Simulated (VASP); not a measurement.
# GaF (F-43m) in VASP: notebook

One crystal, GaF, is run at these levels: revTPSS, r2SCAN+D3(BJ); tasks: relaxation of cell and atoms.

Everything below comes from runs of VASP 6.6.1. Logs are shortened: lines on timing, memory, paths and dates and some standing lists are left out, and cuts for length are marked.

### 1 The structure

It takes space group F-43m (No. 216, cubic). The conventional cell has a = 5.154 Å, b = 5.154 Å, c = 5.154 Å, α = 90.00°, β = 90.00°, γ = 90.00°. Around Ga (site symmetry -43m) lie 4 F at 2.23 Å. F (site symmetry -43m) is surrounded by 4 Ga at 2.23 Å.

The cell was built by a generator and needn't be a form met in nature.

### 2 Relaxation of cell and atoms, revTPSS

File INCAR:

```
SYSTEM = GaF
  ALGO = Normal
  EDIFF = 1E-6
  EDIFFG = -0.01
  ENCUT = 600
  IBRION = 2
  ISIF = 3
  ISMEAR = 0
  LASPH = .TRUE.
  LCHARG = .FALSE.
  LMIXTAU = .TRUE.
  LREAL = .FALSE.
  LWAVE = .FALSE.
  METAGGA = RTPSS
  NELM = 100
  NSW = 40
  PREC = Accurate
  SIGMA = 0.05
```

File KPOINTS:

```
k-points
0
G
  9 9 9
  0 0 0
```

File POSCAR:

```
GaF
1.0
    0.0000000000      2.5769602800      2.5769602800
    2.5769602800      0.0000000000      2.5769602800
    2.5769602800      2.5769602800      0.0000000000
Ga F
1 1
Direct
    0.2500000000      0.2500000000      0.2500000000
    0.0000000000      0.0000000000      0.0000000000
```

Potentials or basis: VASP PAW PBE potentials, release 64 (Ga_d, F).

Command:

```sh
cat potpaw_PBE.64/Ga_d/POTCAR potpaw_PBE.64/F/POTCAR > POTCAR
mpirun -np 1 vasp_std > vasp.out
```

OUTCAR:

```text
SYSTEM = GaF
   EDIFF = 1E-6
   EDIFFG = -0.01
   ENCUT = 600
   IBRION = 2
   ISIF = 3
   ISMEAR = 0
   LASPH = .TRUE.
   LREAL = .FALSE.
   METAGGA = RTPSS
   NELM = 100
   NSW = 40
   PREC = Accurate

 ion  position               nearest neighbor table
   1  0.250  0.250  0.250-   2 2.23   2 2.23   2 2.23   2 2.23
   2  0.000  0.000  0.000-   1 2.23   1 2.23   1 2.23   1 2.23

  LATTYP: Found a face centered cubic cell.
 ALAT       =     5.1539205600

  Lattice vectors:

 A1 = (   0.0000000000,   2.5769602800,   2.5769602800)
 A2 = (   2.5769602800,   0.0000000000,   2.5769602800)
 A3 = (   2.5769602800,   2.5769602800,   0.0000000000)

Analysis of symmetry for initial positions (statically):
=====================================================================
 Subroutine PRICEL returns:
 Original cell was already a primitive cell.

 Routine SETGRP: Setting up the symmetry group for a
 face centered cubic supercell.

 Subroutine GETGRP returns: Found 24 space group operations
 (whereof 24 operations were pure point group operations)
 out of a pool of 48 trial point group operations.

The static configuration has the point symmetry T_d .

Analysis of symmetry for dynamics (positions and initial velocities):
=====================================================================
 Subroutine PRICEL returns:
 Original cell was already a primitive cell.

 Routine SETGRP: Setting up the symmetry group for a
 face centered cubic supercell.

 Subroutine GETGRP returns: Found 24 space group operations
 (whereof 24 operations were pure point group operations)
 out of a pool of 48 trial point group operations.

The dynamic configuration has the point symmetry T_d .

 Subroutine INISYM returns: Found 24 space group operations
 (whereof 24 operations are pure point group operations),
 and found     1 'primitive' translations

----------------------------------------------------------------------------------------

                                     Primitive cell

  volume of cell :      34.2258

  direct lattice vectors                    reciprocal lattice vectors
     0.000000000  2.576960280  2.576960280    -0.194027050  0.194027050  0.194027050
     2.576960280  0.000000000  2.576960280     0.194027050 -0.194027050  0.194027050
     2.576960280  2.576960280  0.000000000     0.194027050  0.194027050 -0.194027050

  length of vectors
     3.644372178  3.644372178  3.644372178     0.336064708  0.336064708  0.336064708

  position of ions in fractional coordinates (direct lattice)
     0.250000000  0.250000000  0.250000000
     0.000000000  0.000000000  0.000000000

  ion indices of the primitive-cell ions
   primitive index   ion index
                 1           1
                 2           2

----------------------------------------------------------------------------------------

 KPOINTS: k-points

Automatic generation of k-mesh.
 Grid dimensions read from file:
 generate k-points for:    9    9    9

 Generating k-lattice:

  Cartesian coordinates                     Fractional coordinates (reciprocal lattice)
    -0.021558561  0.021558561  0.021558561     0.111111111  0.000000000  0.000000000
     0.021558561 -0.021558561  0.021558561     0.000000000  0.111111111  0.000000000
     0.021558561  0.021558561 -0.021558561     0.000000000  0.000000000  0.111111111

  Length of vectors
     0.037340523  0.037340523  0.037340523

  Shift w.r.t. Gamma in fractional coordinates (k-lattice)
     0.000000000  0.000000000  0.000000000

 Subroutine IBZKPT returns following result:
 ===========================================

 Found     35 irreducible k-points:

 Following reciprocal coordinates:
            Coordinates               Weight
  0.000000  0.000000  0.000000      1.000000
  0.111111  0.000000  0.000000      8.000000
  0.222222  0.000000  0.000000      8.000000
  0.333333  0.000000  0.000000      8.000000
  0.444444  0.000000  0.000000      8.000000
  0.111111  0.111111  0.000000      6.000000
[... 16 lines left out ...]
 -0.333333  0.333333  0.000000     12.000000
  0.444444  0.444444  0.000000      6.000000
 [... further k-points ...]
   k-points           NKPTS =     35   k-points in BZ     NKDIM =     35   number of bands    NBANDS=     14
   number of dos      NEDOS =    301   number of ions     NIONS =      2
   total plane-waves  NPLWV =  27000
   dimension x,y,z NGX =    30 NGY =   30 NGZ =   30
   dimension x,y,z NGXF=    60 NGYF=   60 NGZF=   60
   ions per type =               1   1
   NGX,Y,Z   is equivalent  to a cutoff of  13.69, 13.69, 13.69 a.u.
   NGXF,Y,Z  is equivalent  to a cutoff of  27.37, 27.37, 27.37 a.u.
 SYSTEM =  GaF
   PREC   = accura    normal or accurate (medium, high low for compatibility)
   ISTART =      0    job   : 0-new  1-cont  2-samecut
   ICHARG =      2    charge: 1-file 2-atom 10-const
   ISPIN  =      1    spin polarized calculation?
   LNONCOLLINEAR =      F non collinear calculations
   LSORBIT =      F    spin-orbit coupling
   LASPH  =      T    aspherical Exc in radial PAW
   ENCUT  =  600.0 eV  44.10 Ry    6.64 a.u.   7.28  7.28  7.28*2*pi/ulx,y,z
   NELM   =    100;   NELMIN=  2; NELMDL= -5     # of ELM steps
   EDIFF  = 0.1E-05   stopping-criterion for ELM
   LREAL  =      F    real-space projection
   EDIFFG = -.1E-01   stopping-criterion for IOM
   NSW    =     40    number of steps for IOM
   IBRION =      2    ionic relax: 0-MD 1-quasi-New 2-CG
   NFREE  =      1    steps in history (QN), initial steepest desc. (CG)
   ISIF   =      3    stress and relaxation
   ISYM   =      2    0-nonsym 1-usesym 2-fastsym
   POTIM  = 0.5000    time-step for ionic-motion
   TEBEG  =    0.0;   TEEND  =   0.0 temperature during run
   PSTRESS=    0.0 pullay stress
   NELECT =      20.0000    total number of electrons
   NUPDOWN=      -1.0000    fix difference up-down
   EMIN   =  10.00;   EMAX   =-10.00  energy-range for DOS
   EFERMI =   0.00;   METHOD = LEGACY
   ISMEAR =     0;   SIGMA  =   0.05  broadening in eV -4-tet -1-fermi 0-gaus
   EFERMI_NEDOS =   21; number of points for ismear=-14 and -15
   IALGO  =     38    algorithm
   IMIX   =      4    mixing-type and parameters
     AMIX     =   0.40;   BMIX     =  1.00
     AMIX_MAG =   1.60;   BMIX_MAG =  1.00
  volume/ion in A,a.u.               =      17.11       115.48
  Fermi-wavevector in a.u.,A,eV,Ry     =   1.368675  2.586421 25.487415  1.873272
  Thomas-Fermi vector in A             =   2.494618
   LORBIT       =      0    0 simple, 1 ext, 2 COOP (PROOUT), +10 PAW based schemes
   METAGGA = RTPSS    functional components
   LHFCALC =     F    Hartree Fock is set to
   AEXX    =    0.0000 exact exchange contribution
   IVDW    =     0    specifies the selected vdW correction
   LEPSILON=     F    determine dielectric tensor
   LRPA    =     F    only Hartree local field effects (RPA)
 conjugate gradient relaxation of ions
 non-spin polarized calculation
 Gauss-broadening in eV      SIGMA  =   0.05
  energy-cutoff  :      600.00
  volume of cell :       34.23
 maximum number of plane-waves:      1158
 NGX is ok and might be reduce to    30
   NGX = 15   NGY = 15   NGZ = 15

--------------------------------------- Ionic step        1  -------------------------------------------

 number of electron      19.9999992 magnetization

 Free energy of the ion-electron system (eV)
  ---------------------------------------------------
  ext. energy  EPLUGINS =         0.00000000
  ---------------------------------------------------
  free energy    TOTEN  =        -2.66475074 eV

  energy without entropy =       -2.66475074  energy(sigma->0) =       -2.66475074

 E-fermi :   3.3274     XC(G=0): -10.0232

 val. band max:        3.0270934508   @ k =  -0.4444   0.4444   0.0000
 cond. band min:       3.8826414278   @ k =  -0.4444   0.4444   0.0000
 fundamental gap:      0.8555479770
 Fermi energy:         3.3274407989

 k-point     1 :       0.0000    0.0000    0.0000
  band No.  band energies     occupation
      1     -22.3574      2.00000
      2     -11.5210      2.00000
      3     -11.5210      2.00000
      4     -11.5210      2.00000
      5     -11.4276      2.00000
      6     -11.4276      2.00000
      7      -2.7035      2.00000
      8      -2.7035      2.00000
      9      -2.7035      2.00000
     10      -2.5111      2.00000
     11       9.7699      0.00000
     12       9.7699      0.00000
     13       9.7699      0.00000
     14      14.0944      0.00000

 k-point     2 :       0.1111    0.0000    0.0000
  band No.  band energies     occupation
      1     -22.3450      2.00000
      2     -11.5157      2.00000
      3     -11.5157      2.00000
      4     -11.5086      2.00000
      5     -11.4280      2.00000
      6     -11.4279      2.00000
      7      -3.4820      2.00000
      8      -2.7325      2.00000
      9      -2.7325      2.00000
     10      -1.6188      2.00000
[... 472 lines left out ...]
 POSITION                                       TOTAL-FORCE (eV/Angst)
 -----------------------------------------------------------------------------------
      1.40269      1.40269      1.40269         0.000000      0.000000      0.000000
      0.00000      0.00000      0.00000        -0.000000     -0.000000     -0.000000
 -----------------------------------------------------------------------------------
    total drift:                                0.000006      0.000006      0.000006

  FREE ENERGIE OF THE ION-ELECTRON SYSTEM (eV)
  ---------------------------------------------------
  free  energy   TOTEN  =        -2.9220050777 eV

  energy  without entropy=       -2.9220050777  energy(sigma->0) =       -2.92200508

--------------------------------------- Ionic step        4  -------------------------------------------

 number of electron      20.0000019 magnetization

 Free energy of the ion-electron system (eV)
  ---------------------------------------------------
  ext. energy  EPLUGINS =         0.00000000
  ---------------------------------------------------
  free energy    TOTEN  =        -2.92437040 eV

  energy without entropy =       -2.92437040  energy(sigma->0) =       -2.92437040

 E-fermi :   0.7941     XC(G=0):  -8.6897

 val. band max:        0.4958643946   @ k =  -0.4444   0.4444   0.0000
 cond. band min:       2.6088161040   @ k =  -0.4444   0.4444   0.0000
 fundamental gap:      2.1129517094
 Fermi energy:         0.7940684470

 k-point     1 :       0.0000    0.0000    0.0000
  band No.  band energies     occupation
      1     -22.6966      2.00000
      2     -13.1055      2.00000
      3     -13.1055      2.00000
      4     -13.1055      2.00000
      5     -13.0742      2.00000
      6     -13.0742      2.00000
      7      -3.7821      2.00000
      8      -3.3278      2.00000
      9      -3.3278      2.00000
     10      -3.3278      2.00000
     11       7.1715      0.00000
     12       7.1715      0.00000
     13       7.1716      0.00000
     14      10.7560      0.00000

 k-point     2 :       0.1111    0.0000    0.0000
  band No.  band energies     occupation
      1     -22.6915      2.00000
      2     -13.1033      2.00000
      3     -13.1033      2.00000
      4     -13.0999      2.00000
      5     -13.0742      2.00000
      6     -13.0742      2.00000
      7      -4.2336      2.00000
      8      -3.3476      2.00000
      9      -3.3476      2.00000
     10      -2.7746      2.00000
[... 400 lines left out ...]
 POSITION                                       TOTAL-FORCE (eV/Angst)
 -----------------------------------------------------------------------------------
      1.39215      1.39215      1.39215         0.000000      0.000000      0.000000
      0.00000      0.00000      0.00000        -0.000000     -0.000000     -0.000000
 -----------------------------------------------------------------------------------
    total drift:                                0.000007      0.000007      0.000007

  FREE ENERGIE OF THE ION-ELECTRON SYSTEM (eV)
  ---------------------------------------------------
  free  energy   TOTEN  =        -2.9243703993 eV

  energy  without entropy=       -2.9243703993  energy(sigma->0) =       -2.92437040

 reached required accuracy - stopping structural energy minimisation
```

It took 5 min on 1 thread of Intel Xeon Platinum 8488C (Sapphire Rapids), shared host; peak memory 0.19 GiB.

What came out:

```yaml
Free_energy: -2.9244 eV
Relaxed_volume: 21.58 Å³/atom
Relaxed_cell: a = 3.938 Å, b = 3.938 Å, c = 3.938 Å, α = 60.00°, β = 60.00°, γ = 60.00°
Space_group_after_relaxing_to_0.05_Å: F-43m (No. 216)
Energy_gained_by_relaxing: 129.8 meV/atom
Ionic_steps: 4
Pressure_after_relaxing: 0.0 GPa
Band_gap_on_the_k_mesh: 2.11 eV, direct
```

Step by step:
```tsv
step	energy change (eV)	largest force (eV/Å)	pressure (GPa)	volume (Å³)
1	0.0000	0.0000	11.21	34.23
2	-0.2420	0.0000	2.24	40.51
3	-0.2573	0.0000	-0.74	44.16
4	-0.2596	0.0000	-0.03	43.17
```

Final structure:
```
Ga F
1.0
     0.00000    2.78430    2.78430
     2.78430    0.00000    2.78430
     2.78430    2.78430    0.00000
Ga F
1 1
Direct
  0.25000 0.25000 0.25000
  0.00000 0.00000 0.00000
```

Caveat: the volume moved by over 15 % at a fixed basis, so the end points are rough; the PAW data sets were made with another functional, which shifts forces and pressure a little; an odd mesh through Γ misses points on the zone boundary, where band edges often lie.

### 3 Relaxation of cell and atoms, r2SCAN+D3(BJ)

File INCAR:

```
SYSTEM = GaF
ALGO = Normal ; EDIFF = 1E-6
EDIFFG = -0.02 ; ENCUT = 600
IBRION = 2 ; ISIF = 3
ISMEAR = 0 ; IVDW = 12
LASPH = .True. ; LCHARG = .False.
LMIXTAU = .True. ; LREAL = .False.
LWAVE = .False. ; METAGGA = R2SCAN
NELM = 80 ; NSW = 40
PREC = Accurate ; SIGMA = 0.05
VDW_A1 = 0.49484001 ; VDW_A2 = 5.73083694
VDW_S6 = 1.0 ; VDW_S8 = 0.78981345
```

File KPOINTS:

```
k-points
0
Gamma
  9 9 9
  0 0 0
```

POSCAR is that of step 2.

Potentials or basis: VASP PAW PBE potentials, release 64 (Ga_d, F).

Command:

```sh
cat potpaw_PBE.64/Ga_d/POTCAR potpaw_PBE.64/F/POTCAR > POTCAR
mpirun -np 1 vasp_std > vasp.out
```

Run time: 4.9 min. Hardware: 1 thread of Intel Xeon Platinum 8488C (Sapphire Rapids), shared host; peak memory 0.2 GiB.

It converged, with:

```yaml
Free_energy: -17.3210 eV
Relaxed_volume: 22.14 Å³/atom
Relaxed_cell: a = 3.971 Å, b = 3.971 Å, c = 3.971 Å, α = 60.00°, β = 60.00°, γ = 60.00°
Space_group_after_relaxing_to_0.05_Å: F-43m (No. 216)
Energy_gained_by_relaxing: 150.5 meV/atom
Ionic_steps: 3
Pressure_after_relaxing: 0.0 GPa
Band_gap_on_the_k_mesh: 2.44 eV, indirect (least direct gap 2.45 eV)
Dispersion_energy_per_atom: -0.070 eV
```

The path:
| step | energy change (eV) | largest force (eV/Å) | pressure (GPa) | volume (Å³) |
| --- | --- | --- | --- | --- |
| 1 | 0.0000 | 0.0000 | 11.64 | 34.23 |
| 2 | -0.2821 | 0.0000 | 2.83 | 40.76 |
| 3 | -0.3009 | 0.0000 | 0.05 | 44.28 |

Final structure:
```
CELL_PARAMETERS angstrom
0.00000 2.80797 2.80797
2.80797 0.00000 2.80797
2.80797 2.80797 0.00000
ATOMIC_POSITIONS crystal
Ga 0.25000 0.25000 0.25000
F 0.00000 0.00000 0.00000
```

Levels at points of the mesh, in eV from the valence-band top:
| k point | band 7 | band 8 | band 9 | band 10 | band 11 | band 12 | band 13 | band 14 |
| --- | --- | --- | --- | --- | --- | --- | --- | --- |
| (0.00, 0.00, 0.00) | -4.13 | -3.77 | -3.77 | -3.77 | 6.89 | 6.89 | 6.89 | 10.42 |

Caveat: the volume moved by over 15 % at a fixed basis, so the end points are rough; the PAW data sets were made with another functional, which shifts forces and pressure a little; an odd mesh through Γ misses points on the zone boundary, where band edges often lie.

### 4 The reference run

An earlier run on the cell as given: functional PBE; potentials or basis VASP PAW PBE potentials, release 64 (Ga_d, F); cutoff 520 eV; k mesh 9 × 9 × 9; occupations fermi-dirac, width 0.05 eV; no spin polarisation.

* Pressure: 14.5 GPa
* Band gap on the k mesh: 1.01 eV, direct

### 5 The runs side by side

```tsv
task	level	cell	cutoff (eV)	smearing	gap on the mesh (eV)	pressure (GPa)	relaxed volume (Å³/atom)
relaxation of cell and atoms	revTPSS	relaxed	600	gaussian 0.05 eV	2.11	0.0	21.58
relaxation of cell and atoms	r2SCAN+D3(BJ)	relaxed	600	gaussian 0.05 eV	2.44	0.0	22.14
single point	PBE	as given	520	fermi-dirac 0.05 eV	1.01	14.5	-
```

Alike in all rows: potentials or basis VASP PAW PBE potentials, release 64 (Ga_d, F); no spin polarisation; k mesh 9 × 9 × 9.

Caveats: an odd mesh through Γ misses points on the zone boundary, where band edges often lie; the volume moved by over 15 % at a fixed basis, so the end points are rough (some runs); the PAW data sets were made with another functional, which shifts forces and pressure a little (some runs).

Absolute energies hang on the potentials; compare differences alone.
